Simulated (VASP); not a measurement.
# Ca2PF (R-3m) in VASP: single point with r2SCAN

Aim: the single point of Ca2PF with r2SCAN.

Program: VASP 6.6.1. These are calculated values, not measurements. Logs are shortened: lines on timing, memory, paths and dates and some standing lists are left out, and cuts for length are marked.

## (1) The cell of the first run

The structure is trigonal, space group R-3m (No. 166). The conventional cell has a = 4.081 Å, b = 4.081 Å, c = 17.363 Å, α = 90.00°, β = 90.00°, γ = 120.00°. Within 3.8 Å of Ca (site symmetry 3m) lie 3 F at 2.76 Å and 3 P at 2.77 Å and 6 Ca at 3.70 to 3.76 Å. Within 3.8 Å of P (site symmetry -3m) lie 6 Ca at 2.77 Å and 6 F at 3.73 Å. Within 3.8 Å of F (site symmetry -3m) lie 6 Ca at 2.76 Å and 6 P at 3.73 Å.

## (2) Single point, r2SCAN

Contents of POSCAR:

```
Ca2PF
1.0
    2.0406722097      1.1781826496      5.7875529270
   -2.0406722097      1.1781826496      5.7875529270
    0.0000000000     -2.3563652992      5.7875529270
Ca P F
2 1 1
Direct
    0.2510209365      0.2510209365      0.2510209365
    0.7489790635      0.7489790635      0.7489790635
    0.5000000000      0.5000000000      0.5000000000
    0.0000000000      0.0000000000      0.0000000000
```

Contents of INCAR.step1:

```
PREC = Accurate
ENCUT = 520
ISMEAR = 0
SIGMA = 0.01
LREAL = False
LASPH = True
NELM = 100
NBANDS = 24
GGA = PE
ALGO = Normal
EDIFF = 1E-4
LWAVE = True
LCHARG = False
```

Contents of INCAR.step2:

```
PREC = Accurate
ENCUT = 520
EDIFF = 1E-6
ISMEAR = 0
SIGMA = 0.01
LREAL = False
LASPH = True
NELM = 100
ALGO = Normal
ISIF = 2
LWAVE = False
LCHARG = False
METAGGA = R2SCAN
LMIXTAU = True
NBANDS = 24
ISTART = 1
```

Contents of KPOINTS:

```
Automatic mesh
0
Gamma
  8 8 8
```

Potentials or basis: VASP PAW PBE potentials, release 64 (Ca_sv, P, F).

On the command line:

```bash
$ cat potpaw_PBE.64/Ca_sv/POTCAR potpaw_PBE.64/P/POTCAR potpaw_PBE.64/F/POTCAR > POTCAR
$ cp INCAR.step1 INCAR
$ mpirun -np 1 vasp_std > vasp.out
$ cp INCAR.step2 INCAR
$ mpirun -np 1 vasp_std > vasp.out
```

OUTCAR:

```text
PREC = Accurate
   ENCUT = 520
   EDIFF = 1E-6
   ISMEAR = 0
   LREAL = False
   LASPH = True
   NELM = 100
   ISIF = 2
   METAGGA = R2SCAN
   ISTART = 1

 ion  position               nearest neighbor table
   1  0.251  0.251  0.251-   3 2.77   3 2.77   3 2.77
   2  0.749  0.749  0.749-   3 2.77   3 2.77   3 2.77
   3  0.500  0.500  0.500-   1 2.77   1 2.77   2 2.77   2 2.77   1 2.77   2 2.77
   4  0.000  0.000  0.000-

  LATTYP: Found a trigonal (rhomboedric) cell.
 ALAT       =     6.2488580002
 COS(alpha) =     0.7867076965

  Lattice vectors:

 A1 = (   2.0406722097,   1.1781826496,   5.7875529270)
 A2 = (  -2.0406722097,   1.1781826496,   5.7875529270)
 A3 = (   0.0000000000,  -2.3563652992,   5.7875529270)

Analysis of symmetry for initial positions (statically):
=====================================================================
 Subroutine PRICEL returns:
 Original cell was already a primitive cell.

 Routine SETGRP: Setting up the symmetry group for a
 trigonal (rhombohedral) supercell.

 Subroutine GETGRP returns: Found 12 space group operations
 (whereof 12 operations were pure point group operations)
 out of a pool of 12 trial point group operations.

The static configuration has the point symmetry D_3d.

Analysis of symmetry for dynamics (positions and initial velocities):
=====================================================================
 Subroutine PRICEL returns:
 Original cell was already a primitive cell.

 Routine SETGRP: Setting up the symmetry group for a
 trigonal (rhombohedral) supercell.

 Subroutine GETGRP returns: Found 12 space group operations
 (whereof 12 operations were pure point group operations)
 out of a pool of 12 trial point group operations.

The dynamic configuration has the point symmetry D_3d.

 Subroutine INISYM returns: Found 12 space group operations
 (whereof 12 operations are pure point group operations),
 and found     1 'primitive' translations

----------------------------------------------------------------------------------------

                                     Primitive cell

  volume of cell :      83.4895

  direct lattice vectors                    reciprocal lattice vectors
[... 82 lines left out ...]
   PREC   = accura    normal or accurate (medium, high low for compatibility)
   ISTART =      1    job   : 0-new  1-cont  2-samecut
   ICHARG =      0    charge: 1-file 2-atom 10-const
   ISPIN  =      1    spin polarized calculation?
   LNONCOLLINEAR =      F non collinear calculations
   LSORBIT =      F    spin-orbit coupling
   LASPH  =      T    aspherical Exc in radial PAW
   ENCUT  =  520.0 eV  38.22 Ry    6.18 a.u.  11.62 11.62 11.62*2*pi/ulx,y,z
   NELM   =    100;   NELMIN=  2; NELMDL=  0     # of ELM steps
   EDIFF  = 0.1E-05   stopping-criterion for ELM
   LREAL  =      F    real-space projection
   EDIFFG = 0.1E-04   stopping-criterion for IOM
   NSW    =      0    number of steps for IOM
   IBRION =     -1    ionic relax: 0-MD 1-quasi-New 2-CG
   NFREE  =      0    steps in history (QN), initial steepest desc. (CG)
   ISIF   =      2    stress and relaxation
   ISYM   =      2    0-nonsym 1-usesym 2-fastsym
   POTIM  = 0.5000    time-step for ionic-motion
   TEBEG  =    0.0;   TEEND  =   0.0 temperature during run
   PSTRESS=    0.0 pullay stress
   NELECT =      32.0000    total number of electrons
   NUPDOWN=      -1.0000    fix difference up-down
   EMIN   =  10.00;   EMAX   =-10.00  energy-range for DOS
   EFERMI =   0.00;   METHOD = LEGACY
   ISMEAR =     0;   SIGMA  =   0.01  broadening in eV -4-tet -1-fermi 0-gaus
   EFERMI_NEDOS =   21; number of points for ismear=-14 and -15
   IALGO  =     38    algorithm
   IMIX   =      4    mixing-type and parameters
     AMIX     =   0.40;   BMIX     =  1.00
     AMIX_MAG =   1.60;   BMIX_MAG =  1.00
  volume/ion in A,a.u.               =      20.87       140.85
  Fermi-wavevector in a.u.,A,eV,Ry     =   1.189180  2.247224 19.240654  1.414148
  Thomas-Fermi vector in A             =   2.325293
   LORBIT       =      0    0 simple, 1 ext, 2 COOP (PROOUT), +10 PAW based schemes
   METAGGA = R2SCAN    functional components
   LHFCALC =     F    Hartree Fock is set to
   AEXX    =    0.0000 exact exchange contribution
   IVDW    =     0    specifies the selected vdW correction
   LEPSILON=     F    determine dielectric tensor
   LRPA    =     F    only Hartree local field effects (RPA)
 non-spin polarized calculation
 Gauss-broadening in eV      SIGMA  =   0.01
  energy-cutoff  :      520.00
  volume of cell :       83.49
 maximum number of plane-waves:      2271
 NGX is ok and might be reduce to    48
   NGX = 23   NGY = 23   NGZ = 23

 number of electron      31.9999996 magnetization

 Free energy of the ion-electron system (eV)
  ---------------------------------------------------
  ext. energy  EPLUGINS =         0.00000000
  ---------------------------------------------------
  free energy    TOTEN  =       -34.97316216 eV

  energy without entropy =      -34.97316216  energy(sigma->0) =      -34.97316216

 E-fermi :   3.2184     XC(G=0):  -9.6568

 val. band max:        3.1593577955   @ k =   0.0000   0.0000   0.0000
 cond. band min:       4.8391426555   @ k =   0.0000   0.0000   0.0000
 fundamental gap:      1.6797848600
 Fermi energy:         3.2183990316

 k-point     1 :       0.0000    0.0000    0.0000
  band No.  band energies     occupation
      1     -38.7568      2.00000
      2     -38.7284      2.00000
      3     -22.0482      2.00000
      4     -19.0469      2.00000
      5     -18.8712      2.00000
      6     -18.8569      2.00000
[... 637 lines left out ...]
     23       8.5200      0.00000
     24       9.0646      0.00000

 [... further k-points ...]
[... 5 lines left out ...]
  --------------------------------------------------------------------------------------
  -------------------------------------------------------------------------------------
  Total        0.1243811      0.1243811      0.0835093      0.0000000      0.0000000      0.0000000
  in kB        2.3868920      2.3868920      1.6025556      0.0000000      0.0000000      0.0000000
  external PRESSURE =       2.1254465 kB  Pullay stress =       0.0000000 kB

 VOLUME and BASIS-vectors are now :
 -----------------------------------------------------------------------------
  energy-cutoff  :      520.00
  volume of cell :       83.49
      direct lattice vectors                 reciprocal lattice vectors
     2.040672210  1.178182650  5.787552927     0.245017302  0.141460806  0.057594866
    -2.040672210  1.178182650  5.787552927    -0.245017302  0.141460806  0.057594866
     0.000000000 -2.356365299  5.787552927     0.000000000 -0.282921611  0.057594866

 POSITION                                       TOTAL-FORCE (eV/Angst)
 -----------------------------------------------------------------------------------
      0.00000      0.00000      4.35839        -0.000000      0.000000      0.038226
      0.00000      0.00000     13.00427        -0.000000     -0.000000     -0.038226
      0.00000      0.00000      8.68133         0.000000      0.000000      0.000000
      0.00000      0.00000      0.00000        -0.000000      0.000000      0.000000
 -----------------------------------------------------------------------------------
    total drift:                                0.000000     -0.000000      0.000000

  FREE ENERGIE OF THE ION-ELECTRON SYSTEM (eV)
  ---------------------------------------------------
  free  energy   TOTEN  =       -34.9731621551 eV

  energy  without entropy=      -34.9731621551  energy(sigma->0) =      -34.97316216
```

OUTCAR.step1:

```text
PREC = Accurate
   ENCUT = 520
   ISMEAR = 0
   LREAL = False
   LASPH = True
[... 877 lines left out ...]
      0.00000      0.00000      4.35839        -0.000000      0.000000     -0.057709
      0.00000      0.00000     13.00427        -0.000000     -0.000000      0.057709
      0.00000      0.00000      8.68133         0.000000     -0.000000      0.000000
      0.00000      0.00000      0.00000        -0.000000     -0.000000     -0.000000
 -----------------------------------------------------------------------------------
    total drift:                                0.000000     -0.000000      0.000000

  FREE ENERGIE OF THE ION-ELECTRON SYSTEM (eV)
  ---------------------------------------------------
  free  energy   TOTEN  =       -19.0830544355 eV

  energy  without entropy=      -19.0830544355  energy(sigma->0) =      -19.08305444
```

OSZICAR.step1:

```text
N       E                     dE             d eps       ncg     rms          rms(c)
DAV:   1     0.269530806439E+03    0.26953E+03   -0.15222E+04  3120   0.126E+03
DAV:   2    -0.136118330884E+01   -0.27089E+03   -0.25730E+03  3560   0.353E+02
DAV:   3    -0.196418374610E+02   -0.18281E+02   -0.18104E+02  5176   0.782E+01
DAV:   4    -0.205839356543E+02   -0.94210E+00   -0.93966E+00  4616   0.149E+01
DAV:   5    -0.206032547556E+02   -0.19319E-01   -0.19318E-01  4608   0.203E+00    0.777E+00
DAV:   6    -0.192057111476E+02    0.13975E+01   -0.44559E+00  3896   0.101E+01    0.431E+00
DAV:   7    -0.190897546156E+02    0.11596E+00   -0.62583E-01  5016   0.436E+00    0.231E+00
DAV:   8    -0.190769857109E+02    0.12769E-01   -0.66080E-02  3928   0.176E+00    0.737E-01
DAV:   9    -0.190815434992E+02   -0.45578E-02   -0.16303E-02  4968   0.821E-01    0.242E-01
DAV:  10    -0.190827873693E+02   -0.12439E-02   -0.14835E-03  3984   0.262E-01    0.791E-02
DAV:  11    -0.190830455704E+02   -0.25820E-03   -0.41904E-04  3384   0.123E-01    0.159E-02
DAV:  12    -0.190830544355E+02   -0.88651E-05   -0.52489E-05  2952   0.593E-02
   1 F= -.19083054E+02 E0= -.19083054E+02  d E =-.770095E-22
```

Wall time 32 min (1 thread of AMD EPYC 7R43 (Zen 3), shared host); peak memory 0.39 GiB.

What came out:

```
Free energy            : -34.9732 eV
Pressure               : 0.2 GPa
Largest force          : 0.038 eV/Å
Band gap on the k mesh : 1.68 eV
```

Forces on the atoms (eV/Å):
```
Ca   0.000  0.000  0.038
Ca   0.000  0.000 -0.038
P    0.000  0.000  0.000
F    0.000  0.000  0.000
```

Stress tensor (GPa, compression positive):
```
0.24 0.00 0.00
0.00 0.24 0.00
0.00 0.00 0.16
```

Caveat: the PAW data sets were made with another functional, which shifts forces and pressure a little. A k mesh can miss the band edges.
